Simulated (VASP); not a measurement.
Computed with PBE GGA, VASP's PBE PAW potentials (set 64) (plane waves; VASP).

Input for VASP

POSCAR:
```
Cd31InTe31
1
   13.2498873591     0.0000000000     0.0000000000
    0.0000000000    13.2498873591     0.0000000000
    0.0000000000     0.0000000000    13.2498873591
Cd Te In
31 31 1
Direct
  0.4990196772   0.0014208697   0.0019250818
  0.7494432946   0.2503954578   0.9978136588
  0.7491411444   0.9976288449   0.2505081979
  0.9999091927   0.9999012356   0.0000456891
  0.2505678169   0.2509508975   0.0016404023
  0.5002126009   0.4990057277   0.9986394883
  0.7488193430   0.7494355561   0.0014392408
  0.2506612907   0.0016272849   0.2514395748
  0.5029071892   0.2505263763   0.2506168894
  0.7501422202   0.4983297287   0.2491569699
  0.5002187717   0.9986393408   0.4994288189
  0.7514844237   0.2486667376   0.4993240326
  0.7489247402   0.0015232324   0.7494895815
  0.9985125107   0.5007769185   0.0017406888
  0.2495667138   0.7504012615   0.0005107722
  0.0023834111   0.2507420667   0.2505517214
  0.2503234794   0.5035455895   0.2521796517
  0.4965324140   0.7494703851   0.2522608808
  0.9981377312   0.0013381345   0.5008217863
  0.2501968148   0.2519891463   0.5038137902
  0.7477851829   0.7496346671   0.5035603584
  0.2496224690   0.0004509264   0.7503861297
  0.4962696096   0.2522658500   0.7496948102
  0.7477564843   0.5038292225   0.7499918993
  0.9984060048   0.7493264284   0.2510411703
  0.0014218582   0.4995748566   0.4992311954
  0.2503225999   0.7498127342   0.4995891709
  0.9986683722   0.2511950463   0.7495522602
  0.2500677913   0.4997820843   0.7498645417
  0.5005255477   0.7496071968   0.7498423485
  0.9996002532   0.7503074288   0.7503683326
  0.6273703073   0.1259119570   0.1259438579
  0.8740484725   0.3724107651   0.1259025206
  0.8741139590   0.1258132897   0.3723125800
  0.1251380830   0.1250925429   0.1252042671
  0.3767494318   0.3764542306   0.1279393975
  0.6230221935   0.6231290535   0.1274619855
  0.8747536468   0.8747297372   0.1251563949
  0.3768920676   0.1280508460   0.3767972837
  0.8720314386   0.6230700062   0.3765582585
  0.6230361214   0.1277073459   0.6232331747
  0.8723317874   0.3770554801   0.6233033633
  0.8748916360   0.1251733568   0.8747372785
  0.1241221399   0.6251922125   0.1259566552
  0.3746774243   0.8758344462   0.1261071753
  0.1263152643   0.3750409266   0.3752901301
  0.3773387280   0.6223998759   0.3784378624
  0.6246802264   0.8737356488   0.3752898370
  0.1238892513   0.1257185515   0.6252598676
  0.3772155072   0.3785321633   0.6226866043
  0.6216309115   0.6225116551   0.6225666951
  0.8740032038   0.8757978618   0.6252543687
  0.3748041359   0.1257799020   0.8759075462
  0.6248553669   0.3749872015   0.8736662524
  0.8743278426   0.6252203585   0.8760758693
  0.1238147344   0.8760509784   0.3758762706
  0.1247576112   0.6251822988   0.6250459012
  0.3748908242   0.8751651850   0.6252896136
  0.1239278389   0.3758090540   0.8762307186
  0.3748021643   0.6250818679   0.8753057761
  0.6241021793   0.8761512652   0.8761461838
  0.1248057895   0.8751564239   0.8751837278
  0.5292627579   0.4705792782   0.4706374477
```

INCAR:
```
SYSTEM = Cd31InTe31
PREC = Normal
ENCUT = 400
EDIFF = 1E-6
NELM = 100
ALGO = Fast
LREAL = Auto
LASPH = .TRUE.
ISMEAR = 0
SIGMA = 0.05
GGA = PE
LMAXMIX = 4
LWAVE = .FALSE.
LCHARG = .FALSE.
NELMIN = 4
ISYM = 0
NELECT = 562.0
ISPIN = 2
NUPDOWN = 2
MAGMOM = 63*0.0317
LORBIT = 11
LHYPERFINE = .TRUE.
```

### KPOINTS
```
Automatic mesh
0
Gamma
1 1 1
0 0 0
```

POTCAR, in this order: Cd Te In (PBE.64 set). Program: vasp_gam. Read from the step before: WAVECAR.

The cell is charged, with a uniform compensating background.  The supercell is sampled at Γ alone, which is coarse: total energies, pressure and levels can be off, energies of defects by several tenths of an eV. NUPDOWN holds the cell in a triplet. Its highest filled spin-up level (2.91 eV) lies above the lowest empty spin-down level (2.50 eV), so this is probably not the ground state.

Task: Estimate the energy per atom (σ→0).

Result: 
energy per atom (σ→0): -222.8 kJ/mol of atoms

### OSZICAR
```
       N       E                     dE             d eps       ncg     rms          rms(c)
DAV:   1    -0.145473749284E+03   -0.14547E+03   -0.28177E-05  1520   0.123E-02    0.924E-03
RMM:   2    -0.145473747839E+03    0.14456E-05   -0.60299E-06  1167   0.492E-03    0.420E-03
RMM:   3    -0.145473747488E+03    0.35024E-06   -0.15848E-06   961   0.173E-03    0.274E-03
RMM:   4    -0.145473747459E+03    0.29642E-07   -0.31155E-07   809   0.805E-04
   1 F= -.14547375E+03 E0= -.14547375E+03  d E =-.176460E-09  mag=     2.0000
```

The cell is a supercell with a defect, built from CdTe (zinc blende): In_Cd-vac_Te, charge -1.
